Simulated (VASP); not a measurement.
Consider the following.

```xyz
2
Lattice="0.0000 2.2574 2.2241 2.2574 0.0000 2.2241 2.2574 2.2574 0.0000" Properties=species:S:1:pos:R:3 pbc="T T T"
Nb     0.0000     0.0000     0.0000
C      2.2574     2.2574     2.2241
```

These are PBEsol GGA, VASP's PBE PAW potentials (set 64) (plane waves; VASP) values and carry that method's errors. Numerical set-up: 600 eV cut-off, 14×14×14 Γ-centred mesh, first-order Methfessel-Paxton smearing of 0.10 eV, potentials Nb_sv C.

Task: Give the stress tensor in GPa (positive for a compressed cell).

Result: 
```
-11.54    0.00    0.00
  0.00  -11.54    0.00
  0.00    0.00   -3.77
```
The pressure is its mean diagonal, -8.95 GPa.

The compound is NbC in the rock salt structure. This cell was strained or had an atom moved on purpose. The electron count is odd and the run is not spin-polarised, which forces a metal.
